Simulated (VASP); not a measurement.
# Mg3ZnSeS3 (P3m1) in VASP: notebook

One crystal, Mg3ZnSeS3, is run at these levels: LDA; tasks: single point, relaxation of cell and atoms.

All numbers are computed with VASP 6.6.1; they aren't measurements. Logs are shortened: lines on timing, memory, paths and dates and some standing lists are left out, and cuts for length are marked.

### Step 1. The crystal as given

Symmetry: P3m1, No. 156, trigonal system. The conventional cell has a = 3.949 Å, b = 3.949 Å, c = 12.906 Å, α = 90.00°, β = 90.00°, γ = 120.00°. Around Mg (site symmetry 3m) lie 1 S at 2.42 Å and 3 Se at 2.48 Å. Around Mg (site symmetry 3m) lie 4 S at 2.42 Å. Around Mg (site symmetry 3m) lie 4 S at 2.41 to 2.43 Å. S (site symmetry 3m) is surrounded by 4 Mg at 2.42 Å. S (site symmetry 3m) has 4 Mg at 2.41 to 2.42 Å as nearest neighbours. S (site symmetry 3m) is surrounded by 3 Zn at 2.37 Å and 1 Mg at 2.43 Å. Se (site symmetry 3m) is surrounded by 1 Zn at 2.41 Å and 3 Mg at 2.48 Å. Zn (site symmetry 3m) is surrounded by 3 S at 2.37 Å and 1 Se at 2.41 Å.

The cell was built by a generator and needn't be a form met in nature.

### Step 2. Single point, LDA

File INCAR:

```
SYSTEM = Mg3ZnSeS3
PREC = Accurate
ENCUT = 520
EDIFF = 1E-6
ISMEAR = 0
SIGMA = 0.1
LREAL = .FALSE.
LASPH = .TRUE.
NELM = 80
ALGO = Normal
ISIF = 2
LWAVE = .FALSE.
LCHARG = .TRUE.
GGA = CA
LELF = .TRUE.
LVHAR = .TRUE.
NBANDS = 31
```

File KPOINTS:

```
Automatic mesh
0
G
  6 6 2
  0 0 0
```

File POSCAR:

```
Mg3ZnSeS3
1.0
    3.9488452865      0.0000000000      0.0000000000
   -1.9744226433      3.4198003337      0.0000000000
    0.0000000000      0.0000000000     12.9061082464
Mg S Se Zn
3 3 1 1
Direct
    0.6666666667      0.3333333333      0.2535880943
    0.3333333333      0.6666666667      0.5028804045
    0.6666666667      0.3333333333      0.7519734565
    0.6666666667      0.3333333333      0.4411425874
    0.3333333333      0.6666666667      0.6903210044
    0.6666666667      0.3333333333      0.9403862859
    0.3333333333      0.6666666667      0.1783086616
    0.3333333333      0.6666666667     -0.0086004947
```

Potentials or basis: VASP PAW LDA potentials, release 64 (Mg, S, Se, Zn).

Run with:

```bash
> cat potpaw_LDA.64/Mg/POTCAR potpaw_LDA.64/S/POTCAR potpaw_LDA.64/Se/POTCAR potpaw_LDA.64/Zn/POTCAR > POTCAR
> mpirun -np 1 vasp_std > vasp.out
```

OUTCAR:

```text
SYSTEM = Mg3ZnSeS3
   PREC = Accurate
   ENCUT = 520
   EDIFF = 1E-6
   ISMEAR = 0
   LREAL = .FALSE.
   LASPH = .TRUE.
   NELM = 80
   ISIF = 2
   GGA = CA

 ion  position               nearest neighbor table
   1  0.667  0.333  0.254-   4 2.42   7 2.48   7 2.48   7 2.48
   2  0.333  0.667  0.503-   4 2.42   4 2.42   4 2.42   5 2.42
   3  0.667  0.333  0.752-   5 2.41   5 2.41   5 2.41   6 2.43
   4  0.667  0.333  0.441-   2 2.42   2 2.42   2 2.42   1 2.42
   5  0.333  0.667  0.690-   3 2.41   3 2.41   3 2.41   2 2.42
   6  0.667  0.333  0.940-   8 2.37   8 2.37   8 2.37   3 2.43
   7  0.333  0.667  0.178-   8 2.41   1 2.48   1 2.48   1 2.48
   8  0.333  0.667  0.991-   6 2.37   6 2.37   6 2.37   7 2.41

  LATTYP: Found a hexagonal cell.
 ALAT       =     3.9488452865
 C/A-ratio  =     3.2683246139

  Lattice vectors:

 A1 = (   3.9488452865,   0.0000000000,   0.0000000000)
 A2 = (  -1.9744226433,   3.4198003337,   0.0000000000)
 A3 = (   0.0000000000,   0.0000000000,  12.9061082464)

Analysis of symmetry for initial positions (statically):
=====================================================================
 Subroutine PRICEL returns:
 Original cell was already a primitive cell.

 Routine SETGRP: Setting up the symmetry group for a
 hexagonal supercell.

 Subroutine GETGRP returns: Found  6 space group operations
 (whereof  6 operations were pure point group operations)
 out of a pool of 24 trial point group operations.

The static configuration has the point symmetry C_3v.

Analysis of symmetry for dynamics (positions and initial velocities):
=====================================================================
 Subroutine PRICEL returns:
 Original cell was already a primitive cell.

 Routine SETGRP: Setting up the symmetry group for a
 hexagonal supercell.

 Subroutine GETGRP returns: Found  6 space group operations
 (whereof  6 operations were pure point group operations)
 out of a pool of 24 trial point group operations.

The dynamic configuration has the point symmetry C_3v.

 Subroutine INISYM returns: Found  6 space group operations
 (whereof  6 operations are pure point group operations),
 and found     1 'primitive' translations

----------------------------------------------------------------------------------------

                                     Primitive cell

  volume of cell :     174.2875

  direct lattice vectors                    reciprocal lattice vectors
     3.948845287  0.000000000  0.000000000     0.253238587  0.146207366  0.000000000
    -1.974422643  3.419800334  0.000000000     0.000000000  0.292414733  0.000000000
     0.000000000  0.000000000 12.906108246     0.000000000  0.000000000  0.077482691

  length of vectors
     3.948845287  3.948845287 12.906108246     0.292414733  0.292414733  0.077482691

  position of ions in fractional coordinates (direct lattice)
     0.666666667  0.333333333  0.253588094
     0.333333333  0.666666667  0.502880404
     0.666666667  0.333333333  0.751973456
     0.666666667  0.333333333  0.441142587
     0.333333333  0.666666667  0.690321004
     0.666666667  0.333333333  0.940386286
     0.333333333  0.666666667  0.178308662
     0.333333333  0.666666667  0.991399505

  ion indices of the primitive-cell ions
   primitive index   ion index
                 1           1
                 2           2
                 3           3
                 4           4
                 5           5
                 6           6
                 7           7
                 8           8

----------------------------------------------------------------------------------------

 KPOINTS: Automatic mesh

Automatic generation of k-mesh.
 Grid dimensions read from file:
 generate k-points for:    6    6    2

 Generating k-lattice:

  Cartesian coordinates                     Fractional coordinates (reciprocal lattice)
     0.042206431  0.024367894  0.000000000     0.166666667  0.000000000  0.000000000
     0.000000000  0.048735789  0.000000000     0.000000000  0.166666667  0.000000000
     0.000000000  0.000000000  0.038741346     0.000000000  0.000000000  0.500000000

  Length of vectors
     0.048735789  0.048735789  0.038741346

  Shift w.r.t. Gamma in fractional coordinates (k-lattice)
     0.000000000  0.000000000  0.000000000

 Subroutine IBZKPT returns following result:
 ===========================================

 Found     14 irreducible k-points:

 Following reciprocal coordinates:
            Coordinates               Weight
  0.000000  0.000000  0.000000      1.000000
  0.166667 -0.000000  0.000000      6.000000
  0.333333 -0.000000  0.000000      6.000000
  0.500000 -0.000000  0.000000      3.000000
  0.166667  0.166667  0.000000      6.000000
  0.333333  0.166667  0.000000     12.000000
  0.333333  0.333333  0.000000      2.000000
  0.000000  0.000000  0.500000      1.000000
  0.166667 -0.000000  0.500000      6.000000
  0.333333 -0.000000  0.500000      6.000000
  0.500000 -0.000000  0.500000      3.000000
  0.166667  0.166667  0.500000      6.000000
  0.333333  0.166667  0.500000     12.000000
  0.333333  0.333333  0.500000      2.000000
   k-points           NKPTS =     14   k-points in BZ     NKDIM =     14   number of bands    NBANDS=     31
   number of dos      NEDOS =    301   number of ions     NIONS =      8
   total plane-waves  NPLWV =  86400
   dimension x,y,z NGX =    30 NGY =   30 NGZ =   96
   dimension x,y,z NGXF=    60 NGYF=   60 NGZF=  192
   ions per type =               3   3   1   1
   NGX,Y,Z   is equivalent  to a cutoff of  12.63, 12.63, 12.37 a.u.
   NGXF,Y,Z  is equivalent  to a cutoff of  25.26, 25.26, 24.73 a.u.
 SYSTEM =  Mg3ZnSeS3
   PREC   = accura    normal or accurate (medium, high low for compatibility)
   ISTART =      0    job   : 0-new  1-cont  2-samecut
   ICHARG =      2    charge: 1-file 2-atom 10-const
   ISPIN  =      1    spin polarized calculation?
   LNONCOLLINEAR =      F non collinear calculations
   LSORBIT =      F    spin-orbit coupling
   LASPH  =      T    aspherical Exc in radial PAW
   ENCUT  =  520.0 eV  38.22 Ry    6.18 a.u.   7.34  7.34 24.00*2*pi/ulx,y,z
   NELM   =     80;   NELMIN=  2; NELMDL= -5     # of ELM steps
   EDIFF  = 0.1E-05   stopping-criterion for ELM
   LREAL  =      F    real-space projection
   EDIFFG = 0.1E-04   stopping-criterion for IOM
   NSW    =      0    number of steps for IOM
   IBRION =     -1    ionic relax: 0-MD 1-quasi-New 2-CG
   NFREE  =      0    steps in history (QN), initial steepest desc. (CG)
   ISIF   =      2    stress and relaxation
   ISYM   =      2    0-nonsym 1-usesym 2-fastsym
   POTIM  = 0.5000    time-step for ionic-motion
   TEBEG  =    0.0;   TEEND  =   0.0 temperature during run
   PSTRESS=    0.0 pullay stress
   NELECT =      42.0000    total number of electrons
   NUPDOWN=      -1.0000    fix difference up-down
   EMIN   =  10.00;   EMAX   =-10.00  energy-range for DOS
   EFERMI =   0.00;   METHOD = LEGACY
   ISMEAR =     0;   SIGMA  =   0.10  broadening in eV -4-tet -1-fermi 0-gaus
   EFERMI_NEDOS =   21; number of points for ismear=-14 and -15
   IALGO  =     38    algorithm
   IMIX   =      4    mixing-type and parameters
     AMIX     =   0.40;   BMIX     =  1.00
     AMIX_MAG =   1.60;   BMIX_MAG =  1.00
  volume/ion in A,a.u.               =      21.79       147.02
  Fermi-wavevector in a.u.,A,eV,Ry     =   1.018754  1.925165 14.120931  1.037859
  Thomas-Fermi vector in A             =   2.152229
   LORBIT       =      0    0 simple, 1 ext, 2 COOP (PROOUT), +10 PAW based schemes
   GGA     = CA    functional components
   LHFCALC =     F    Hartree Fock is set to
   AEXX    =    0.0000 exact exchange contribution
   IVDW    =     0    specifies the selected vdW correction
   LEPSILON=     F    determine dielectric tensor
   LRPA    =     F    only Hartree local field effects (RPA)
 non-spin polarized calculation
 Gauss-broadening in eV      SIGMA  =   0.10
  energy-cutoff  :      520.00
  volume of cell :      174.29
 maximum number of plane-waves:      4764
 NGX is ok and might be reduce to    30
   NGX = 15   NGY = 15   NGZ = 47

 number of electron      41.9999986 magnetization

 Free energy of the ion-electron system (eV)
  ---------------------------------------------------
  ext. energy  EPLUGINS =         0.00000000
  ---------------------------------------------------
  free energy    TOTEN  =       -35.33172976 eV

  energy without entropy =      -35.33172976  energy(sigma->0) =      -35.33172976

 E-fermi :   2.2554     XC(G=0):  -9.1596

 val. band max:        1.8059212152   @ k =   0.0000   0.0000   0.0000
 cond. band min:       3.8811096693   @ k =   0.0000   0.0000   0.0000
 fundamental gap:      2.0751884540
 Fermi energy:         2.2554224956

 k-point     1 :       0.0000    0.0000    0.0000
  band No.  band energies     occupation
      1     -10.6989      2.00000
      2     -10.2504      2.00000
      3     -10.1467      2.00000
      4      -9.7667      2.00000
      5      -4.5270      2.00000
      6      -4.5270      2.00000
[... 23 lines left out ...]
     30       8.6436      0.00000
     31       8.8587      0.00000

 k-point     2 :       0.1667   -0.0000    0.0000
  band No.  band energies     occupation
      1     -10.5427      2.00000
      2     -10.1219      2.00000
      3     -10.0233      2.00000
      4      -9.6826      2.00000
      5      -4.5151      2.00000
      6      -4.4840      2.00000
[... 23 lines left out ...]
     30       8.6889      0.00000
     31       9.0039      0.00000

 k-point     3 :       0.3333   -0.0000    0.0000
  band No.  band energies     occupation
      1     -10.1775      2.00000
      2      -9.8363      2.00000
      3      -9.7529      2.00000
      4      -9.5277      2.00000
      5      -4.4482      2.00000
      6      -4.4006      2.00000
[... 363 lines left out ...]
     30       8.5210      0.00000
     31       8.7791      0.00000

 k-point    14 :       0.3333    0.3333    0.5000
  band No.  band energies     occupation
      1      -9.8328      2.00000
      2      -9.5892      2.00000
      3      -9.5209      2.00000
      4      -9.4677      2.00000
      5      -4.3710      2.00000
      6      -4.2893      2.00000
[... 23 lines left out ...]
     30       8.8434      0.00000
     31       9.4601      0.00000

------------------------ aborting loop because EDIFF is reached ----------------------------------------

  FORCE on cell =-STRESS in cart. coord.  units (eV):
  Direction    XX          YY          ZZ          XY          YZ          ZX
  --------------------------------------------------------------------------------------
  -------------------------------------------------------------------------------------
  Total       -0.2137267     -0.2137267     -0.2981490      0.0000000      0.0000000     -0.0000000
  in kB       -1.9647319     -1.9647319     -2.7408028      0.0000000      0.0000000     -0.0000000
  external PRESSURE =      -2.2234222 kB  Pullay stress =       0.0000000 kB

 VOLUME and BASIS-vectors are now :
 -----------------------------------------------------------------------------
  energy-cutoff  :      520.00
  volume of cell :      174.29
      direct lattice vectors                 reciprocal lattice vectors
     3.948845287  0.000000000  0.000000000     0.253238587  0.146207366  0.000000000
    -1.974422643  3.419800334  0.000000000     0.000000000  0.292414733  0.000000000
     0.000000000  0.000000000 12.906108246     0.000000000  0.000000000  0.077482691

 POSITION                                       TOTAL-FORCE (eV/Angst)
 -----------------------------------------------------------------------------------
      1.97442      1.13993      3.27284         0.000000     -0.000000     -0.026159
     -0.00000      2.27987      6.49023         0.000000     -0.000000      0.000378
      1.97442      1.13993      9.70505         0.000000     -0.000000      0.032620
      1.97442      1.13993      5.69343         0.000000     -0.000000      0.002774
     -0.00000      2.27987      8.90936         0.000000     -0.000000     -0.005254
      1.97442      1.13993     12.13673        -0.000000      0.000000     -0.023743
     -0.00000      2.27987      2.30127        -0.000000      0.000000      0.045727
     -0.00000      2.27987     12.79511         0.000000      0.000000     -0.026344
 -----------------------------------------------------------------------------------
    total drift:                               -0.000000      0.000000     -0.001098

  FREE ENERGIE OF THE ION-ELECTRON SYSTEM (eV)
  ---------------------------------------------------
  free  energy   TOTEN  =       -35.3317297551 eV

  energy  without entropy=      -35.3317297551  energy(sigma->0) =      -35.33172976
```

Run time: 75 s. Hardware: 1 thread of AMD EPYC 7R43 (Zen 3), shared host; peak memory 0.23 GiB.

What came out:

```
Free energy            : -35.3317 eV
Pressure               : -0.2 GPa
Largest force          : 0.046 eV/Å
Band gap on the k mesh : 2.08 eV, direct
```

Forces on the atoms (eV/Å):
```
Mg   0.000  0.000 -0.026
Mg   0.000  0.000  0.000
Mg   0.000  0.000  0.033
S    0.000  0.000  0.003
S    0.000  0.000 -0.005
S    0.000  0.000 -0.024
Se   0.000  0.000  0.046
Zn   0.000  0.000 -0.026
```

A k mesh can miss the band edges.

### Step 3. Single point, LDA

This run uses another cell than the first one, of 22.15 Å³/atom, 1.017 times its volume.

File INCAR:

```
  PREC = Accurate
  ENCUT = 520
  EDIFF = 1E-7
  ISMEAR = 0
  SIGMA = 0.1
  LREAL = F
  LASPH = T
  NELM = 60
  ALGO = Normal
  ISIF = 2
  LWAVE = F
  LCHARG = F
  NBANDS = 31
```

File KPOINTS:

```
regular mesh
0
Gamma
  6 6 2
```

File POSCAR:

```
Mg3ZnSeS3
1.0
    3.9775000000      0.0000000000      0.0000000000
   -1.9887500000      3.4446200000      0.0000000000
    0.0000000000      0.0000000000     12.9350000000
Mg S Se Zn
3 3 1 1
Direct
    0.6666670000      0.3333330000      0.2500000000
    0.3333330000      0.6666670000      0.5000000000
    0.6666670000      0.3333330000      0.7500000000
    0.6666670000      0.3333330000      0.4375000000
    0.3333330000      0.6666670000      0.6875000000
    0.6666670000      0.3333330000      0.9375000000
    0.3333330000      0.6666670000      0.1875000000
    0.3333330000      0.6666670000      0.0000000000
```

Potentials or basis: VASP PAW LDA potentials, release 64 (Mg, S, Se, Zn).

Run with:

```bash
> cat potpaw_LDA.64/Mg/POTCAR potpaw_LDA.64/S/POTCAR potpaw_LDA.64/Se/POTCAR potpaw_LDA.64/Zn/POTCAR > POTCAR
> mpirun -np 1 vasp_std > vasp.out
```

Run time: 82 s. Hardware: 1 thread of AMD EPYC 7R43 (Zen 3), shared host; peak memory 0.24 GiB.

Results (log left out):

- Free energy: -35.2274 eV
- Pressure: -1.0 GPa
- Largest force: 0.712 eV/Å
- Band gap on the k mesh: 2.39 eV, direct

Forces in eV/Å, atoms in the order of the input:
```
Mg   0.000  0.000  0.510
Mg   0.000  0.000 -0.050
Mg   0.000  0.000 -0.097
S    0.000  0.000  0.110
S    0.000  0.000  0.073
S    0.000  0.000  0.640
Se   0.000  0.000 -0.712
Zn   0.000  0.000 -0.473
```

Stress tensor (GPa, compression positive):
```
-0.88  0.00  0.00
 0.00 -0.88  0.00
 0.00  0.00 -1.18
```

Levels at points of the mesh, in eV from the valence-band top:
| k point | band 18 | band 19 | band 20 | band 21 | band 22 | band 23 | band 24 | band 25 |
| --- | --- | --- | --- | --- | --- | --- | --- | --- |
| (0.00, 0.00, 0.00) | -0.42 | -0.16 | 0.00 | 0.00 | 2.39 | 3.72 | 4.42 | 4.59 |
| (0.50, 0.00, 0.00) | -1.21 | -1.09 | -1.03 | -0.59 | 3.53 | 4.10 | 4.18 | 4.73 |
| (0.00, 0.00, 0.50) | -0.37 | -0.37 | -0.01 | -0.01 | 2.74 | 3.75 | 4.22 | 4.45 |
| (0.50, 0.00, 0.50) | -1.11 | -0.94 | -0.90 | -0.65 | 3.40 | 4.03 | 4.26 | 4.37 |

(Continued in part 2 of 2.)
